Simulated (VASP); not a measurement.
Input for VASP

### INCAR
```
SYSTEM = EuO
PREC = Accurate
ENCUT = 520
EDIFF = 1E-6
NELM = 100
ALGO = Normal
LREAL = .FALSE.
LASPH = .TRUE.
ISMEAR = 0
SIGMA = 0.05
LMAXMIX = 6
LWAVE = .FALSE.
LCHARG = .FALSE.
ISIF = 2
METAGGA = R2SCAN
LEPSILON = .TRUE.
```

POSCAR:
```
EuO
1
    0.0000000000     2.5700000000     2.5700000000
    2.5700000000     0.0000000000     2.5700000000
    2.5700000000     2.5700000000     0.0000000000
Eu O
1 1
Direct
  0.0000000000   0.0000000000   0.0000000000
  0.5000000000   0.5000000000   0.5000000000
```

### KPOINTS
```
Automatic mesh
0
Gamma
7 7 7
0 0 0
```

POTCAR, in this order: Eu_2 O (PBE.64 set). Program: vasp_std.

**Question.** Does this input run properly? What does VASP do?

**Answer.** There is a fault: LEPSILON was set with a meta-GGA. VASP stops with an error: You have switched on METAGGA and linear-response routines. This combination is currently not supported. If you have selected LEPSILON=.TRUE., you can try using LCALCEPS=.TRUE. instead. In all other cases, VASP will stop. SOOO sorry... ----> I REFUSE TO CONTINUE WITH THIS SICK JOB ... BYE!!! <----

standard output:
```
 POSCAR found type information on POSCAR EuO
 POSCAR found :  2 types and       2 ions
 Reading from existing POTCAR
 Reading from existing POTCAR

 -----------------------------------------------------------------------------
|                                                                             |
|               ----> ADVICE to this user running VASP <----                  |
|                                                                             |
|     You enforced a specific xc type in the INCAR file but a different       |
|     type was found in the POTCAR file.                                      |
|     I HOPE YOU KNOW WHAT YOU ARE DOING!                                     |
|                                                                             |
 -----------------------------------------------------------------------------

 LDA part: xc-table for (None), standard interpolation
 POSCAR, INCAR and KPOINTS ok, starting setup
 WAVECAR not read
 entering main loop
       N       E                     dE             d eps       ncg     rms          rms(c)
DAV:   1     0.736503914785E+02    0.73650E+02   -0.63819E+03   448   0.125E+03
DAV:   2    -0.334140143372E+02   -0.10706E+03   -0.10089E+03   651   0.344E+02
DAV:   3    -0.443316919039E+02   -0.10918E+02   -0.10692E+02   679   0.108E+02
DAV:   4    -0.445537763390E+02   -0.22208E+00   -0.22152E+00   697   0.130E+01
DAV:   5    -0.445554100671E+02   -0.16337E-02   -0.16324E-02   661   0.109E+00    0.145E+01
DAV:   6    -0.399285637970E+02    0.46268E+01   -0.89121E+00   676   0.274E+01    0.125E+01
DAV:   7    -0.400644064830E+02   -0.13584E+00   -0.23103E-01   687   0.525E+00    0.779E+00
DAV:   8    -0.400799645446E+02   -0.15558E-01   -0.12896E-01   662   0.431E+00    0.113E+00
DAV:   9    -0.400761874355E+02    0.37771E-02   -0.84659E-02   692   0.245E+00    0.670E-01
DAV:  10    -0.400742937534E+02    0.18937E-02   -0.28027E-02   695   0.155E+00    0.222E-01
DAV:  11    -0.400739178367E+02    0.37592E-03   -0.11936E-03   676   0.353E-01    0.101E-01
DAV:  12    -0.400738275366E+02    0.90300E-04   -0.42397E-04   698   0.175E-01    0.186E-02
DAV:  13    -0.400738285457E+02   -0.10091E-05   -0.16180E-05   515   0.381E-02    0.108E-02
DAV:  14    -0.400738254326E+02    0.31131E-05   -0.86419E-06   632   0.261E-02    0.446E-03
DAV:  15    -0.400738249455E+02    0.48703E-06   -0.45973E-07   265   0.892E-03
   1 F= -.40073825E+02 E0= -.40073825E+02  d E =-.857419E-11

 -----------------------------------------------------------------------------
|                                                                             |
|     EEEEEEE  RRRRRR   RRRRRR   OOOOOOO  RRRRRR      ###     ###     ###     |
|     E        R     R  R     R  O     O  R     R     ###     ###     ###     |
|     E        R     R  R     R  O     O  R     R     ###     ###     ###     |
|     EEEEE    RRRRRR   RRRRRR   O     O  RRRRRR       #       #       #      |
|     E        R   R    R   R    O     O  R   R                               |
|     E        R    R   R    R   O     O  R    R      ###     ###     ###     |
|     EEEEEEE  R     R  R     R  OOOOOOO  R     R     ###     ###     ###     |
|                                                                             |
|     You have switched on METAGGA and linear-response routines. This         |
|     combination is currently not supported. If you have selected            |
|     LEPSILON=.TRUE., you can try using LCALCEPS=.TRUE. instead. In all      |
|     other cases, VASP will stop. SOOO sorry...                              |
|                                                                             |
|       ---->  I REFUSE TO CONTINUE WITH THIS SICK JOB ... BYE!!! <----       |
|                                                                             |
 -----------------------------------------------------------------------------
```

To mend it, use a GGA with LEPSILON, or finite fields (LCALCEPS) with the meta-GGA. The plain static run on this cell (PBE GGA, plane waves, VASP's PBE PAW potentials (set 64)) converges, and its OSZICAR ends with
```
   1 F= -.13132666E+02 E0= -.13132666E+02  d E =-.167620E-11
```

The compound is EuO in the rock salt structure. The cell was not relaxed at this level. The 4f electrons are frozen in the core of the lanthanide potential, so 4f levels, which can set the real gap, and their magnetism are missing.
